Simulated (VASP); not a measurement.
Method: PBE GGA with D3 dispersion (Becke-Johnson damping), VASP's PBE PAW potentials (set 64) (plane waves; VASP).

The input files of a VASP run:

**POSCAR**
```
Er
1
    1.7692648667    -3.0644562117     0.0000000000
    1.7692648667     3.0644562117     0.0000000000
    0.0000000000     0.0000000000     5.4533152670
Er
2
Direct
  0.3333330000   0.6666670000   0.2500000000
  0.6666670000   0.3333330000   0.7500000000
```

File KPOINTS:
```
k-points along high-symmetry lines
10
Line-mode
Reciprocal
  0.000000   0.000000   0.000000 ! GAMMA
  0.000000   0.500000   0.000000 ! M

  0.000000   0.500000   0.000000 ! M
 -0.333333   0.666667   0.000000 ! K

 -0.333333   0.666667   0.000000 ! K
  0.000000   0.000000   0.000000 ! GAMMA

  0.000000   0.000000   0.000000 ! GAMMA
  0.000000   0.000000   0.500000 ! A

  0.000000   0.000000   0.500000 ! A
  0.000000   0.500000   0.500000 ! L

  0.000000   0.500000   0.500000 ! L
 -0.333333   0.666667   0.500000 ! H

 -0.333333   0.666667   0.500000 ! H
  0.000000   0.000000   0.500000 ! A

  0.000000   0.500000   0.500000 ! L
  0.000000   0.500000   0.000000 ! M

 -0.333333   0.666667   0.500000 ! H
 -0.333333   0.666667   0.000000 ! K
```

**INCAR**
```
# general
SYSTEM  = Er
PREC    = Accurate
ENCUT   = 520
LREAL   = .FALSE.
LASPH   = .TRUE.
ICHARG  = 11

# electronic loop
EDIFF   = 1E-7
NELM    = 100
ALGO    = Normal
LMAXMIX = 6

# smearing
ISMEAR  = 0
SIGMA   = 0.05

# functional
GGA     = PE
IVDW    = 12

# output
LWAVE   = .FALSE.
LCHARG  = .FALSE.
LORBIT  = 11
```

POTCAR, in this order: Er_3 (PBE.64 set). Program: vasp_std. Read from the step before: CHGCAR.

Output

OSZICAR:
```
       N       E                     dE             d eps       ncg     rms          rms(c)
DAV:   1     0.456213393952E+02    0.45621E+02   -0.87218E+03  3998   0.137E+03
DAV:   2    -0.679063611112E+01   -0.52412E+02   -0.50937E+02  3923   0.531E+02
DAV:   3    -0.919238156002E+01   -0.24017E+01   -0.22688E+01  4168   0.587E+01
DAV:   4    -0.928242941753E+01   -0.90048E-01   -0.87653E-01  4213   0.101E+01
DAV:   5    -0.928612507846E+01   -0.36957E-02   -0.36163E-02  4049   0.187E+00
DAV:   6    -0.928629236312E+01   -0.16728E-03   -0.16606E-03  4012   0.379E-01
DAV:   7    -0.928630345765E+01   -0.11095E-04   -0.11081E-04  4008   0.798E-02
DAV:   8    -0.928630434232E+01   -0.88467E-06   -0.88455E-06  3312   0.188E-02
DAV:   9    -0.928630442436E+01   -0.82045E-07   -0.82013E-07  2708   0.622E-03
   1 F= -.99721177E+01 E0= -.99696641E+01  d E =-.490718E-02
```

### OUTCAR
```
 val. band max:        3.1725272493   @ k =   0.0000   0.5000   0.4444

 cond. band min:       3.2719270945   @ k =   0.0000   0.3333   0.0000



 k-point     1 :       0.0000    0.0000    0.0000
  band No.  band energies     occupation
      1     -21.7957      2.00000
      2     -21.2239      2.00000
      3     -21.2239      2.00000
      4     -21.1049      2.00000
      5     -21.1049      2.00000
      6     -21.0470      2.00000
      7      -2.3948      2.00000
      8       0.8807      2.00000
      9       4.4251      0.00000
     10       5.1236      0.00000
     11       5.1252      0.00000
     12       5.6884      0.00000
     13       5.9135      0.00000

 k-point     2 :       0.0000    0.0556    0.0000
  band No.  band energies     occupation
      1     -21.7890      2.00000
      2     -21.2367      2.00000
      3     -21.2285      2.00000
      4     -21.1187      2.00000
      5     -21.1064      2.00000
      6     -21.0505      2.00000
      7      -2.3186      2.00000
      8       0.9547      2.00000
      9       4.3363      0.00000
     10       4.9097      0.00000
     11       5.2069      0.00000
     12       5.8614      0.00000
     13       5.9155      0.00000

 k-point     3 :       0.0000    0.1111    0.0000
  band No.  band energies     occupation
      1     -21.7694      2.00000
      2     -21.2738      2.00000
      3     -21.2415      2.00000
      4     -21.1581      2.00000
      5     -21.1108      2.00000
      6     -21.0608      2.00000
      7      -2.0946      2.00000
      8       1.1675      2.00000
      9       4.0904      0.00000
     10       4.5001      0.00000
     11       5.4538      0.00000
     12       5.5796      0.00000
     13       6.0021      0.00000

 k-point     4 :       0.0000    0.1667    0.0000
  band No.  band energies     occupation
      1     -21.7379      2.00000
      2     -21.3306      2.00000
      3     -21.2609      2.00000
      4     -21.2170      2.00000
...
```

The 4f electrons are frozen in the core of the lanthanide potential, so 4f levels and their magnetism are missing. Er is a metal: bands cross the Fermi level, and the printed "val. band max" and "cond. band min" don't bound a gap. The density is held fixed in this step, so its total energy and stress have no physical meaning.

The compound is Er in the hcp structure. It was relaxed first.
